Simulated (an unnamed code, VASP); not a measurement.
# WS2 in two plane-wave programs, part 2 of 2

Wanted: the spread between two codes on one cell, functional and k mesh. The cell is taken from a series of runs on this material, whose earlier steps may have relaxed, scaled, displaced or heated it; both programs get it as it stands.

VASP 6.6.1 and the unnamed code.

So far: Set-up; the unnamed code: relaxation, PBEsol.

## Step 3: VASP: single point, PBEsol

Level of this step: PBEsol, no spin polarisation; plane waves and PAW (W, S) (VASP).

The same cell, functional, mesh and smearing now go to VASP, with its own data sets and cutoff.

Lines of VASP's logs that name or quote its potential files are left out.

The input, INCAR:

```
SYSTEM = WS2
PREC = Accurate
ENCUT = 520
EDIFF = 1E-06
NELM = 120
ISMEAR = 1
SIGMA = 0.2
LREAL = .FALSE.
ALGO = Normal
GGA = PS
NBANDS = 36
LASPH = .TRUE.
LORBIT = 11
LWAVE = .FALSE.
LCHARG = .FALSE.
ISIF = 2
LDIPOL = .TRUE.
IDIPOL = 3
DIPOL = 0.5 0.5 0.339
LVHAR = .TRUE.
GGA_COMPAT = .FALSE.
NELMDL = -8
KPAR = 2
```

The input, POSCAR:

```
WS2
1.0
    4.7179500000      2.7239100000      0.0000000000
    0.0000000000      5.4478190000      0.0000000000
    0.0000000000      0.0000000000     29.5040000000
W S
3 6
Direct
    0.0233151441      0.9533698152      0.3389370594
    0.3333333334      0.3333334367      0.3389370594
    0.6433515226      0.7132970582      0.3389370594
    0.9943954286      0.3333334367      0.3895884965
    0.3389379127      0.6610620574      0.3944486341
    0.6666665334      0.0056048159      0.3944486341
    0.3277287540      0.0056048159      0.2834254847
    0.6722712381      0.3333334367      0.2882856223
    0.0000001333      0.6610620574      0.2834254847
```

The input, KPOINTS:

```
Automatic mesh
0
Gamma
9 9 1
0 0 0
```

PAW data sets: W and S (PBE family, release 64).

Command:

```bash
mpirun -np 2 vasp_std
```

Numbers of over 12 decimals in the logs are rounded to 6 here.

The log of the run:

```text
[banner, memory and clock lines left out]
running    2 mpi-ranks, on    1 nodes
 distrk:  each k-point on    1 cores,    2 groups
 distr:  one band on    1 cores,    1 groups

 POSCAR found type information on POSCAR W S
 POSCAR found :  2 types and       9 ions
|                                                                             |
|               ----> ADVICE to this user running VASP <----                  |
|                                                                             |
|     You enforced a specific xc type in the INCAR file but a different       |
|     [... a line on the potential file left out ...]
|     I HOPE YOU KNOW WHAT YOU ARE DOING!                                     |
|                                                                             |

 LDA part: xc-table for (Slater+PW92), standard interpolation
 POSCAR, INCAR and KPOINTS ok, starting setup
 FFT: planning ... GRIDC
 FFT: planning ... GRID_SOFT
 FFT: planning ... GRID
 WAVECAR not read
 entering main loop
       N       E                     dE             d eps       ncg     rms          rms(c)
DAV:   1     0.457705209508E+03    0.45771E+03   -0.17250E+04  1800   0.108E+03
DAV:   2     0.708400816288E+01   -0.45062E+03   -0.43424E+03  2912   0.211E+02
DAV:   3    -0.749601449404E+02   -0.82044E+02   -0.81563E+02  2256   0.102E+02
DAV:   4    -0.776438310639E+02   -0.26837E+01   -0.26637E+01  2460   0.233E+01
DAV:   5    -0.777116005203E+02   -0.67769E-01   -0.67569E-01  2696   0.310E+00
DAV:   6    -0.777128295937E+02   -0.12291E-02   -0.12267E-02  2584   0.457E-01
DAV:   7    -0.777128883575E+02   -0.58764E-04   -0.58735E-04  2772   0.726E-02
DAV:   8    -0.777128892670E+02   -0.90949E-06   -0.90890E-06  2256   0.896E-03    0.488E+01
DAV:   9    -0.743282574575E+02    0.33846E+01   -0.15032E+01  2612   0.165E+01    0.225E+01
DAV:  10    -0.740657312827E+02    0.26253E+00   -0.88741E+00  2492   0.139E+01    0.117E+01
DAV:  11    -0.735493166054E+02    0.51641E+00   -0.22122E+00  2548   0.673E+00    0.246E+00
DAV:  12    -0.735191128765E+02    0.30204E-01   -0.46763E-01  2588   0.305E+00    0.137E+00
DAV:  13    -0.735102743268E+02    0.88385E-02   -0.40771E-02  2380   0.107E+00    0.610E-01
DAV:  14    -0.735068478410E+02    0.34265E-02   -0.17378E-02  2664   0.552E-01    0.521E-01
[...]
DAV:  22    -0.735072251315E+02   -0.12776E-04   -0.21230E-06  1800   0.488E-03    0.541E-03
DAV:  23    -0.735072779888E+02   -0.52857E-04   -0.18570E-06  1756   0.396E-03    0.438E-03
DAV:  24    -0.735072968187E+02   -0.18830E-04   -0.68069E-07  1656   0.274E-03    0.288E-03
DAV:  25    -0.735073242860E+02   -0.27467E-04   -0.81180E-07  1668   0.244E-03    0.269E-03
DAV:  26    -0.735073313051E+02   -0.70191E-05   -0.11931E-07  1300   0.107E-03    0.842E-04
DAV:  27    -0.735073391149E+02   -0.78098E-05   -0.15335E-07  1356   0.110E-03    0.610E-04
DAV:  28    -0.735073439119E+02   -0.47970E-05   -0.13160E-07  1332   0.841E-04    0.699E-04
DAV:  29    -0.735073448649E+02   -0.95303E-06   -0.23511E-08  1172   0.493E-04
   1 F= -.73507345E+02 E0= -.73509808E+02  d E =0.738990E-02
```

Hardware: 2 MPI ranks of Intel Xeon Platinum 8375C at 2.90GHz (Ice Lake), shared host.

From OUTCAR (step 3):

```text
ion  position               nearest neighbor table
   1  0.023  0.953  0.339-   9 2.33   5 2.33   7 2.45   6 2.45   4 2.49   8 2.49   2 2.93   3 2.95
                             3 2.95   2 3.26   2 3.26
   2  0.333  0.333  0.339-   8 2.38   4 2.38   5 2.43   7 2.43   6 2.43   9 2.43   1 2.93   3 2.93
                             3 3.26   1 3.26   1 3.26   3 3.26
   3  0.643  0.713  0.339-   6 2.33   7 2.33   5 2.45   9 2.45   8 2.49   4 2.49   2 2.93   1 2.95
                             1 2.95   2 3.26   2 3.26
   4  0.994  0.333  0.390-   2 2.38   1 2.49   3 2.49
   5  0.339  0.661  0.394-   1 2.33   2 2.43   3 2.45
   6  0.667  0.006  0.394-   3 2.33   2 2.43   1 2.45
   7  0.328  0.006  0.283-   3 2.33   2 2.43   1 2.45
   8  0.672  0.333  0.288-   2 2.38   3 2.49   1 2.49
   9  0.000  0.661  0.283-   1 2.33   2 2.43   3 2.45

  LATTYP: Found a hexagonal cell.
 ALAT       =     5.4478190000
 C/A-ratio  =     5.4157452735

 Subroutine GETGRP returns: Found  4 space group operations
 (whereof  1 operations were pure point group operations)

The static configuration has the point symmetry C_1 .
 The point group associated with its full space group is C_2h.

 Found     25 irreducible k-points:

   k-points           NKPTS =     25   k-points in BZ     NKDIM =     25   number of bands    NBANDS=     36

   dimension x,y,z NGX =    42 NGY =   42 NGZ =  224
   dimension x,y,z NGXF=    84 NGYF=   84 NGZF=  448

   ENCUT  =  520.0 eV  38.22 Ry    6.18 a.u.  10.13 10.13 54.86*2*pi/ulx,y,z

   NELECT =      54.0000    total number of electrons

 k-points in reciprocal lattice and weights: Automatic mesh
   0.00000000  0.00000000  0.00000000       0.012
   0.11111111  0.00000000  0.00000000       0.049
   0.00000000  0.11111111  0.00000000       0.025
   0.22222222  0.00000000  0.00000000       0.049
   0.00000000  0.22222222  0.00000000       0.025
   0.33333333  0.00000000  0.00000000       0.049
  -0.00000000  0.33333333  0.00000000       0.025
   0.44444444  0.00000000  0.00000000       0.049
   0.00000000  0.44444444  0.00000000       0.025
[...]
-0.22222222  0.33333333  0.00000000       0.049
  -0.33333333  0.33333333  0.00000000       0.025

 dipolmoment           0.000000      0.000000      0.000018 electrons x Angstroem

 average (electrostatic) potential at core
       1 -48.4904       2 -48.8892       3 -48.4904       4 -94.4212       5 -94.8511
       6 -94.8511       7 -94.8511       8 -94.4212       9 -94.8511

 E-fermi :  -2.4992

 k-point     1 :       0.0000    0.0000    0.0000
  band No.  band energies     occupation
    ...
     23      -3.7822      2.00000
     24      -3.3116      2.00000
     25      -3.2890      2.00000
     26      -2.9458      2.00701
     27      -2.8298      2.04125
     28      -2.2486     -0.07068
     29      -2.0288     -0.00437
     30      -2.0182     -0.00350
     31      -1.5771     -0.00000
     32      -0.7813     -0.00000
    ...

 k-point     2 :       0.1111    0.0000    0.0000
  band No.  band energies     occupation
    ...
     23      -3.8857      2.00000
     24      -3.7066      2.00000
     25      -3.5974      2.00000
     26      -2.9471      2.00685
     27      -2.7504      2.07062
     28      -2.3626      0.09247
     29      -2.0854     -0.01272
     30      -1.9061     -0.00023
     31      -1.2629     -0.00000
     32      -0.6435     -0.00000
    ...

 k-point     3 :       0.0000    0.1111    0.0000
  band No.  band energies     occupation
    ...
     23      -3.9679      2.00000
     24      -3.5847      2.00000
     25      -3.4976      2.00000
     26      -3.3316      2.00000
     27      -2.4919      0.93851
     28      -2.1966     -0.05416
     29      -2.1928     -0.05240
     30      -1.8714     -0.00008
     31      -1.4031     -0.00000
     32      -0.6319     -0.00000
    ...

  Total        1.2334559      2.4881919     -2.1182674     -1.0866336      0.4551264      0.7883027
  in kB        2.6060174      5.2569949     -4.4754267     -2.2958145      0.9615806      1.6655080
  external PRESSURE =       1.1291952 kB  Pullay stress =       0.0000000 kB

  energy-cutoff  :      520.00
  volume of cell :      758.33
      direct lattice vectors                 reciprocal lattice vectors
     4.717950000  2.723910000  0.000000000     0.211956464  0.000000000  0.000000000
     0.000000000  5.447819000  0.000000000    -0.105978252  0.183559696  0.000000000
     0.000000000  0.000000000 29.504000000     0.000000000  0.000000000  0.033893709

 POSITION                                       TOTAL-FORCE (eV/Angst)
 -----------------------------------------------------------------------------------
      0.11000      5.25729     10.00000        -0.070056      0.121341      0.000000
      1.57265      2.72391     10.00000         0.000000      0.000000      0.000000
      3.03530      5.63834     10.00000         0.070056     -0.121341      0.000000
      4.69151      4.52458     11.49442        -0.185746     -0.107241     -0.363035
      1.59909      4.52458     11.63781         0.254560      0.032584     -0.146493
      3.14530      1.84647     11.63781         0.155499      0.204164     -0.146493
      1.54621      0.92324      8.36219        -0.254560     -0.032584      0.146493
      3.17174      3.64715      8.50558         0.185746      0.107241      0.363035
      0.00000      3.60135      8.36219        -0.155499     -0.204164      0.146493
 -----------------------------------------------------------------------------------
    total drift:                                0.000000      0.000001      0.000195

  FREE ENERGIE OF THE ION-ELECTRON SYSTEM (eV)
  ---------------------------------------------------
  free  energy   TOTEN  =       -73.5073448649 eV

  energy  without entropy=      -73.5147347635  energy(sigma->0) =      -73.50980816

 vacuum level on the upper side and lower side of the slab         2.396         2.396

 total charge
# of ion       s       p       d       tot
------------------------------------------
    1        0.573   0.715   4.313   5.601
    2        0.579   0.737   4.224   5.540
    3        0.573   0.715   4.313   5.601
    4        1.351   2.352   0.000   3.704
    5        1.359   2.321   0.000   3.680
    6        1.359   2.321   0.000   3.680
    7        1.359   2.321   0.000   3.680
    8        1.351   2.352   0.000   3.704
    9        1.359   2.321   0.000   3.680
--------------------------------------------------
tot          9.863  16.156  12.849  38.868

[... 3 further parts left out ...]
```

This run has no spin polarisation, so a moment on W, if there is one, isn't seen. The data set W keeps the semicore shell frozen, which is cheaper and a little less accurate.

## Step 4: Comparison

Known differences besides the potentials themselves: the unnamed code cuts the interaction across the vacuum, VASP repeats the sheet with a dipole correction; the data sets differ in valence electrons: 78 a cell in the unnamed code, 54 in VASP; the data sets hold 78 valence electrons in the unnamed code (PAW soft_1 files) and 54 in VASP; the cutoff is 420 eV in the unnamed code and 520 eV in VASP; the unnamed code makes its cores anew for this functional, VASP keeps those of its PBE data sets. Total energies have different zeros and are not compared.

Forces (eV/Å; atoms numbered as in POSCAR):

| atom | unnamed code x, y, z | VASP x, y, z |
| --- | --- | --- |
| W1 | -0.073, 0.127, 0.000 | -0.070, 0.121, 0.000 |
| W2 | 0.000, 0.000, 0.000 | 0.000, 0.000, 0.000 |
| W3 | 0.073, -0.127, 0.000 | 0.070, -0.121, 0.000 |
| S4 | -0.174, -0.101, -0.347 | -0.186, -0.107, -0.363 |
| S5 | 0.246, 0.038, -0.129 | 0.255, 0.033, -0.146 |
| S6 | 0.156, 0.194, -0.129 | 0.155, 0.204, -0.146 |
| S7 | -0.246, -0.038, 0.129 | -0.255, -0.033, 0.146 |
| S8 | 0.174, 0.101, 0.347 | 0.186, 0.107, 0.363 |
| S9 | -0.156, -0.194, 0.129 | -0.155, -0.204, 0.146 |

The forces differ by 9.9 meV/Å r.m.s., which is 6.0 % of the r.m.s. force of 0.17 eV/Å (both taken over all components).

## Step 5: Results

```json
{
  "r.m.s. force difference (single point, PBEsol)": "9.9 meV/Å"
}
```

The r.m.s. force difference is 9.9 meV/Å (single point, PBEsol), within the 12 meV/Å picked in this series as the mark of a large difference. 1 further run of this series is not shown here. How closely two codes agree says nothing of how well the functional describes the real material.

[Lines on the potential files, build, host, timing and source positions are cut from VASP's logs without a mark.]

[Logs are printed without paths, hosts, clocks, repeated set-up lines and the standing remarks that a program may print on its own settings, such as how far it seeks lower states.]

[Hosts, paths, dates, database ids (printed as entryN), source tags and the programs' standing remarks are cut or masked in the printed files.]
